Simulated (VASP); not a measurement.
Data:

```
Ta2N
1.0
    2.92404     0.00000     0.00000
   -1.46202     2.53229     0.00000
    0.00000     0.00000    16.35107
N Ta
1 2
Direct
  0.01335   0.01214   0.49822
  0.33630   0.66404   0.57683
  0.65034   0.32382   0.42494
```

Method: LDA (Ceperley-Alder, Perdew-Zunger), VASP's LDA PAW potentials (set 64) (plane waves; VASP 6.6.1). Numerical set-up: 400 eV cut-off, 13×13×1 Γ-centred mesh, first-order Methfessel-Paxton smearing of 0.20 eV, potentials N Ta_pv.

At this cut-off the stress carries a Pulay error, which pulls relaxed volumes low. The cell holds a wide vacuum, so values per volume refer to the whole cell.

### Question
The ions are relaxed in the fixed cell. Predict the relaxed structure.

### Answer
The Ta atoms slide sideways off the threefold axes of the ideal sheet. Symmetry-equivalent directions have the same energy; this run ended in one of them.

```
Ta2N
1.0
    2.92404     0.00000     0.00000
   -1.46202     2.53229     0.00000
    0.00000     0.00000    16.35107
N Ta
1 2
Cartesian
  0.00007   0.00003   8.17548
  0.05455   1.71742   9.49059
  1.40740   0.81485   6.86052
```

### Question
How much energy does the relaxation gain?

### Answer
The energy (σ→0) changes by -27.2 meV/atom, in 33 ionic steps. The first 25 are listed; the forces converge only after them.

```json
[
 {"step": "1", "E(σ→0) (eV)": "-34.0568", "max force (eV/Å)": "1.337", "pressure (GPa)": "3.78", "volume (Å³)": "121.07"},
 {"step": "2", "E(σ→0) (eV)": "-34.1130", "max force (eV/Å)": "0.571", "pressure (GPa)": "2.11", "volume (Å³)": "121.07"},
 {"step": "3", "E(σ→0) (eV)": "-34.1169", "max force (eV/Å)": "0.420", "pressure (GPa)": "2.38", "volume (Å³)": "121.07"},
 {"step": "4", "E(σ→0) (eV)": "-34.1253", "max force (eV/Å)": "0.216", "pressure (GPa)": "1.47", "volume (Å³)": "121.07"},
 {"step": "5", "E(σ→0) (eV)": "-34.1280", "max force (eV/Å)": "0.340", "pressure (GPa)": "0.41", "volume (Å³)": "121.07"},
 {"step": "6", "E(σ→0) (eV)": "-34.1330", "max force (eV/Å)": "0.165", "pressure (GPa)": "-0.59", "volume (Å³)": "121.07"},
 {"step": "7", "E(σ→0) (eV)": "-34.1334", "max force (eV/Å)": "0.110", "pressure (GPa)": "-0.94", "volume (Å³)": "121.07"},
 {"step": "8", "E(σ→0) (eV)": "-34.1340", "max force (eV/Å)": "0.032", "pressure (GPa)": "-0.77", "volume (Å³)": "121.07"},
 {"step": "9", "E(σ→0) (eV)": "-34.1340", "max force (eV/Å)": "0.021", "pressure (GPa)": "-0.72", "volume (Å³)": "121.07"},
 {"step": "10", "E(σ→0) (eV)": "-34.1340", "max force (eV/Å)": "0.021", "pressure (GPa)": "-0.71", "volume (Å³)": "121.07"},
 {"step": "11", "E(σ→0) (eV)": "-34.1340", "max force (eV/Å)": "0.016", "pressure (GPa)": "-0.72", "volume (Å³)": "121.07"},
 {"step": "12", "E(σ→0) (eV)": "-34.1340", "max force (eV/Å)": "0.017", "pressure (GPa)": "-0.72", "volume (Å³)": "121.07"},
 {"step": "13", "E(σ→0) (eV)": "-34.1341", "max force (eV/Å)": "0.018", "pressure (GPa)": "-0.74", "volume (Å³)": "121.07"},
 {"step": "14", "E(σ→0) (eV)": "-34.1343", "max force (eV/Å)": "0.028", "pressure (GPa)": "-0.79", "volume (Å³)": "121.07"},
 {"step": "15", "E(σ→0) (eV)": "-34.1345", "max force (eV/Å)": "0.066", "pressure (GPa)": "-0.90", "volume (Å³)": "121.07"},
 {"step": "16", "E(σ→0) (eV)": "-34.1345", "max force (eV/Å)": "0.066", "pressure (GPa)": "-0.91", "volume (Å³)": "121.07"},
 {"step": "17", "E(σ→0) (eV)": "-34.1346", "max force (eV/Å)": "0.067", "pressure (GPa)": "-0.91", "volume (Å³)": "121.07"},
 {"step": "18", "E(σ→0) (eV)": "-34.1347", "max force (eV/Å)": "0.068", "pressure (GPa)": "-0.93", "volume (Å³)": "121.07"},
 {"step": "19", "E(σ→0) (eV)": "-34.1349", "max force (eV/Å)": "0.072", "pressure (GPa)": "-0.96", "volume (Å³)": "121.07"},
 {"step": "20", "E(σ→0) (eV)": "-34.1353", "max force (eV/Å)": "0.079", "pressure (GPa)": "-1.02", "volume (Å³)": "121.07"},
 {"step": "21", "E(σ→0) (eV)": "-34.1361", "max force (eV/Å)": "0.109", "pressure (GPa)": "-1.13", "volume (Å³)": "121.07"},
 {"step": "22", "E(σ→0) (eV)": "-34.1364", "max force (eV/Å)": "0.109", "pressure (GPa)": "-1.12", "volume (Å³)": "121.07"},
 {"step": "23", "E(σ→0) (eV)": "-34.1370", "max force (eV/Å)": "0.112", "pressure (GPa)": "-1.10", "volume (Å³)": "121.07"},
 {"step": "24", "E(σ→0) (eV)": "-34.1373", "max force (eV/Å)": "0.098", "pressure (GPa)": "-1.05", "volume (Å³)": "121.07"},
 {"step": "25", "E(σ→0) (eV)": "-34.1380", "max force (eV/Å)": "0.063", "pressure (GPa)": "-0.87", "volume (Å³)": "121.07"}
]
```

The cell is a sheet with vacuum, built from a generated structure.
